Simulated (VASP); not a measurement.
# Ta2CF2 in VASP: further runs, part 2 of 2

VASP 6.6.1. The steps go on from the part before.

### Step 4. Single point, PBE+D3(BJ)

This run uses another cell than the first one, of 53.64 Å³/atom, 0.950 times its volume.

Input file INCAR:

```
SYSTEM = Ta2CF2
PREC = Accurate ; ENCUT = 520
EDIFF = 1E-7 ; ISMEAR = 0
SIGMA = 0.1 ; LREAL = .FALSE.
LASPH = .TRUE. ; NELM = 100
ALGO = Fast ; ISIF = 2
LWAVE = .FALSE. ; LCHARG = .FALSE.
LDIPOL = .TRUE. ; IDIPOL = 3
DIPOL = 0.5 0.5 0.500 ; GGA = PE
IVDW = 12 ; NBANDS = 28
```

Input file KPOINTS:

```
Automatic mesh
0
G
  15 15 1
  0 0 0
```

Input file POSCAR:

```
Ta2CF2
1.0
    3.0180000000      0.0000000000      0.0000000000
   -1.5090000000      2.6136646686      0.0000000000
    0.0000000000      0.0000000000     34.0000000000
Ta C F
2 1 2
Direct
    0.3333333333      0.6666666667      0.5390442115
    0.6666666667      0.3333333333      0.4609557885
    0.0000000000      0.0000000000      0.5000000000
    0.0000000000      0.0000000000      0.5807794118
    0.0000000000      0.0000000000      0.4192205882
```

Potentials or basis: VASP PAW PBE potentials, release 64 (Ta_pv, C, F).

Started as:

```bash
$ cat potpaw_PBE.64/Ta_pv/POTCAR potpaw_PBE.64/C/POTCAR potpaw_PBE.64/F/POTCAR > POTCAR
$ mpirun -np 1 vasp_std > vasp.out
```

OUTCAR:

```text
SYSTEM = Ta2CF2
   PREC = Accurate
   ENCUT = 520
   EDIFF = 1E-7
   ISMEAR = 0
   LREAL = .FALSE.
   LASPH = .TRUE.
   NELM = 100
   ISIF = 2
   GGA = PE
   IVDW = 12
 IVDW          = 12

 ion  position               nearest neighbor table
   1  0.333  0.667  0.539-   3 2.19   3 2.19   3 2.19   4 2.25   4 2.25   4 2.25   2 3.18   2 3.18
                             2 3.18
   2  0.667  0.333  0.461-   3 2.19   3 2.19   3 2.19   5 2.25   5 2.25   5 2.25   1 3.18   1 3.18
                             1 3.18
   3  0.000  0.000  0.500-   1 2.19   2 2.19   1 2.19   2 2.19   2 2.19   1 2.19
   4  0.000  0.000  0.581-   1 2.25   1 2.25   1 2.25
   5  0.000  0.000  0.419-   2 2.25   2 2.25   2 2.25

  LATTYP: Found a hexagonal cell.
 ALAT       =     3.0180000000
 C/A-ratio  =    11.2657388999

  Lattice vectors:

 A1 = (   3.0180000000,   0.0000000000,   0.0000000000)
 A2 = (  -1.5090000000,   2.6136646686,   0.0000000000)
 A3 = (   0.0000000000,   0.0000000000,  34.0000000000)

Analysis of symmetry for initial positions (statically):
=====================================================================
 Subroutine PRICEL returns:
 Original cell was already a primitive cell.

 Routine SETGRP: Setting up the symmetry group for a
[... 190 lines left out ...]
      3     -36.8543      2.00000
      4     -36.8543      2.00000
      5     -36.8272      2.00000
      6     -36.8272      2.00000
[... 733 lines left out ...]
     27       3.9907      0.00000
     28       4.5898      0.00000

 [... further k-points ...]

------------------------ aborting loop because EDIFF is reached ----------------------------------------

 vacuum level on the upper side and lower side of the slab       (xc-potential included)        -0.088        -0.088

 Edisp (eV)   -1.13047

 E8    (eV) :    -0.5406

  FORCE on cell =-STRESS in cart. coord.  units (eV):
  Direction    XX          YY          ZZ          XY          YZ          ZX
  --------------------------------------------------------------------------------------
  -------------------------------------------------------------------------------------
  Total      -1.93000    -1.93000     1.57090     0.00000     0.00000     0.00000
  in kB     -11.52972   -11.52972     9.38450     0.00000     0.00000     0.00000
  external pressure =       -4.56 kB  Pullay stress =        0.00 kB

 VOLUME and BASIS-vectors are now :
 -----------------------------------------------------------------------------
  energy-cutoff  :      520.00
  volume of cell :      268.19
      direct lattice vectors                 reciprocal lattice vectors
     3.018000000  0.000000000  0.000000000     0.331345262  0.191302276  0.000000000
    -1.509000000  2.613664669  0.000000000     0.000000000  0.382604552  0.000000000
     0.000000000  0.000000000 34.000000000     0.000000000  0.000000000  0.029411765

 POSITION                                       TOTAL-FORCE (eV/Angst)
 -----------------------------------------------------------------------------------
     -0.00000      1.74244     18.32750        -0.000000     -0.000000      0.050379
      1.50900      0.87122     15.67250        -0.000000      0.000000     -0.050379
      0.00000      0.00000     17.00000         0.000000      0.000000      0.000000
      0.00000      0.00000     19.74650        -0.000000     -0.000000      0.281943
      0.00000      0.00000     14.25350         0.000000      0.000000     -0.281943
 -----------------------------------------------------------------------------------
    total drift:                                0.000000      0.000000      0.000000

  FREE ENERGIE OF THE ION-ELECTRON SYSTEM (eV)
  ---------------------------------------------------
  free  energy   TOTEN  =       -45.3443512998 eV

  energy  without entropy=      -45.3393224311  energy(sigma->0) =      -45.34183687

 vacuum level on the upper side and lower side of the slab         2.234         2.234
```

OSZICAR:

```text
N       E                     dE             d eps       ncg     rms          rms(c)
DAV:   1     0.347273401163E+03    0.34727E+03   -0.20255E+04  1824   0.115E+03
DAV:   2    -0.148024852765E+02   -0.36208E+03   -0.35371E+03  1952   0.299E+02
DAV:   3    -0.497863447444E+02   -0.34984E+02   -0.34681E+02  1900   0.921E+01
[... 16 lines left out ...]
RMM:  20    -0.442138779297E+02   -0.63808E-05   -0.25750E-07  1475   0.156E-03    0.215E-04
RMM:  21    -0.442138794658E+02   -0.15361E-05   -0.65682E-08  1228   0.848E-04    0.123E-04
RMM:  22    -0.442138803154E+02   -0.84954E-06   -0.44608E-08  1121   0.633E-04    0.717E-05
RMM:  23    -0.442138804297E+02   -0.11431E-06   -0.80316E-09   789   0.398E-04    0.239E-05
RMM:  24    -0.442138804490E+02   -0.19338E-07   -0.20845E-09   632   0.330E-04
   1 F= -.45344351E+02 E0= -.45341837E+02  d E =-.502887E-02
```

Wall time 4 min (1 thread of AMD EPYC 9R45 (Zen 5), shared host); peak memory 0.46 GiB.

What came out:

```yaml
Free_energy: -45.3444 eV
Largest_force: 0.282 eV/Å
Band_gap_on_the_k_mesh: none (metal or under the smearing width)
Dispersion_energy_per_atom: -0.226 eV
```

Forces in eV/Å, atoms in the order of the input:
```
Ta   0.000  0.000  0.050
Ta   0.000  0.000 -0.050
C    0.000  0.000  0.000
F    0.000  0.000  0.282
F    0.000  0.000 -0.282
```

The run has no spin-orbit coupling, so splittings on Ta are missing.

### Step 5. The runs side by side

| cell | further INCAR settings | gap on the mesh (eV) | largest force (eV/Å) |
| --- | --- | --- | --- |
| P-3m1, 56.48 Å³/atom | ALGO = Fast; EDIFF = 1e-06; NBANDS = 28 | none | 1.18 |
| P-3m1, 52.23 Å³/atom | ALGO = Fast; EDIFF = 1e-06; NBANDS = 28 | none | 0.04 |
| P-3m1, 53.64 Å³/atom | ALGO = Fast; EDIFF = 1e-07; NBANDS = 28 | none | 0.28 |

Alike in all rows: task single point; level PBE+D3(BJ); potentials or basis VASP PAW PBE potentials, release 64 (Ta_pv, C, F); no spin polarisation; k mesh 15 × 15 × 1; cutoff (eV) 520; smearing gaussian 0.1 eV.

Every run on the cell as given and a fine mesh finds a metal.

Absolute energies hang on the potentials; compare differences alone.
